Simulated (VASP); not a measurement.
Level of theory: PBE GGA, VASP's PBE PAW potentials (set 64) (plane waves; VASP).

VASP ran on this input.

**POSCAR**
```
VS2
1
    3.1814253552    -0.0000000000     0.0000000000
   -1.5907126776     2.7551949190    -0.0000000000
    0.0000000000     0.0000000000     6.5393999762
V S
1 2
Direct
  0.0000000000   0.0000000000   0.0000000000
  0.6666670000   0.3333330000   0.7755332392
  0.3333330000   0.6666670000   0.2244667608
```

**KPOINTS**
```
Automatic
0
gamma
 12 12 6
0 0 0
```

### INCAR
```
# general
SYSTEM =VS2
PREC   =Accurate
ENCUT  =400
LREAL  =.False.
LASPH  =.True.

# electronic loop
EDIFF  =1E-6
NELM   =100
ALGO   =Normal
LMAXMIX=4

# smearing
ISMEAR =0
SIGMA  =0.05

# functional
GGA    =PE

# spin
ISPIN  =2

# ions
ISIF   =2

# output
LWAVE  =.False.
LCHARG =.False.
LORBIT =11
```

POTCAR, in this order: V_sv S (PBE.64 set). Program: vasp_std. The INCAR's line for the spin-polarised start is left out here.

Output

**OSZICAR**
```
       N       E                     dE             d eps       ncg     rms          rms(c)
DAV:   1     0.175585590995E+03    0.17559E+03   -0.11085E+04  6800   0.122E+03
DAV:   2    -0.127608129227E+02   -0.18835E+03   -0.18677E+03  7680   0.352E+02
DAV:   3    -0.233167891851E+02   -0.10556E+02   -0.10417E+02  7520   0.798E+01
DAV:   4    -0.235065270179E+02   -0.18974E+00   -0.18962E+00  8416   0.109E+01
DAV:   5    -0.235089000151E+02   -0.23730E-02   -0.23729E-02  8280   0.125E+00    0.245E+01
DAV:   6    -0.253576493359E+02   -0.18487E+01   -0.10595E+02  7944   0.676E+01    0.262E+01
DAV:   7    -0.207861048316E+02    0.45715E+01   -0.11577E+02  8448   0.733E+01    0.116E+01
DAV:   8    -0.199313418495E+02    0.85476E+00   -0.51346E+00  7408   0.170E+01    0.382E+00
DAV:   9    -0.198355209861E+02    0.95821E-01   -0.80261E-01  8328   0.600E+00    0.122E+00
DAV:  10    -0.198324607581E+02    0.30602E-02   -0.13007E-02  6464   0.979E-01    0.695E-01
DAV:  11    -0.198323466518E+02    0.11411E-03   -0.45403E-03  8184   0.442E-01    0.138E-01
DAV:  12    -0.198324796913E+02   -0.13304E-03   -0.41505E-04  7144   0.166E-01    0.815E-02
DAV:  13    -0.198325416142E+02   -0.61923E-04   -0.17163E-04  7872   0.882E-02    0.393E-02
DAV:  14    -0.198325572239E+02   -0.15610E-04   -0.60538E-05  6736   0.655E-02    0.215E-02
DAV:  15    -0.198325638097E+02   -0.65858E-05   -0.19222E-05  8344   0.256E-02    0.172E-02
DAV:  16    -0.198325716303E+02   -0.78205E-05   -0.30988E-05  7304   0.279E-02    0.147E-02
DAV:  17    -0.198325749467E+02   -0.33164E-05   -0.58792E-06  5600   0.130E-02    0.137E-02
DAV:  18    -0.198325786507E+02   -0.37040E-05   -0.77893E-06  5576   0.143E-02    0.129E-02
DAV:  19    -0.198325919209E+02   -0.13270E-04   -0.12245E-04  7616   0.564E-02    0.135E-02
DAV:  20    -0.198326125560E+02   -0.20635E-04   -0.81041E-04  7672   0.144E-01    0.135E-02
DAV:  21    -0.198326286232E+02   -0.16067E-04   -0.45284E-04  7920   0.105E-01    0.990E-03
DAV:  22    -0.198326366330E+02   -0.80098E-05   -0.24566E-04  7616   0.757E-02    0.631E-03
DAV:  23    -0.198326408793E+02   -0.42463E-05   -0.85462E-05  7752   0.443E-02    0.270E-03
DAV:  24    -0.198326418901E+02   -0.10107E-05   -0.28606E-05  7568   0.257E-02    0.181E-03
DAV:  25    -0.198326424464E+02   -0.55634E-06   -0.59978E-07  3504   0.813E-03
   1 F= -.19832642E+02 E0= -.19831479E+02  d E =-.232723E-02  mag=    -0.0005
```

**OUTCAR**
```
------------------------ aborting loop because EDIFF is reached ----------------------------------------
  FORCE on cell =-STRESS in cart. coord.  units (eV):
  Direction    XX          YY          ZZ          XY          YZ          ZX
  --------------------------------------------------------------------------------------
  Total       -0.1515283     -0.1515282     -0.1200853     -0.0000000      0.0000000      0.0000000
  in kB       -4.2353785     -4.2353777     -3.3565146     -0.0000000      0.0000000      0.0000000
  external PRESSURE =      -3.9424236 kB  Pullay stress =       0.0000000 kB
  volume of cell :       57.32
      direct lattice vectors                 reciprocal lattice vectors
     3.181425355  0.000000000  0.000000000     0.314324521  0.181475364  0.000000000
    -1.590712678  2.755194919  0.000000000     0.000000000  0.362950727  0.000000000
     0.000000000  0.000000000  6.539399976     0.000000000  0.000000000  0.152919229
  FREE ENERGIE OF THE ION-ELECTRON SYSTEM (eV)
  ---------------------------------------------------
  free  energy   TOTEN  =       -19.8326424464 eV

  energy  without entropy=      -19.8303152143  energy(sigma->0) =      -19.83147883

 total charge

# of ion       s       p       d       tot
------------------------------------------
    1        2.256   6.256   3.031  11.543
    2        1.367   2.329   0.000   3.696
    3        1.367   2.329   0.000   3.696
--------------------------------------------------
tot          4.991  10.913   3.031  18.935

 magnetization (x)

# of ion       s       p       d       tot
------------------------------------------
    1       -0.000  -0.000  -0.001  -0.001
    2        0.000   0.000   0.000   0.000
    3        0.000   0.000   0.000   0.000
--------------------------------------------------
tot         -0.000   0.000  -0.001  -0.001
```
(Selected blocks of OUTCAR.)

The run has a spin-polarised start. Without a dispersion term in the relaxation, distances and binding between the weakly bound layers, chains or molecules are unreliable, and so is what depends on them. The start was ferromagnetic with a small moment, 0.5 μB on V, and the run ended without a moment. Larger starting moments and other spin orders were not tried in this run, so a magnetic state may lie lower.

The structure comes from a computed database's VS2 entry (P-3m1); how it stands against other phases isn't given here. It was relaxed first.
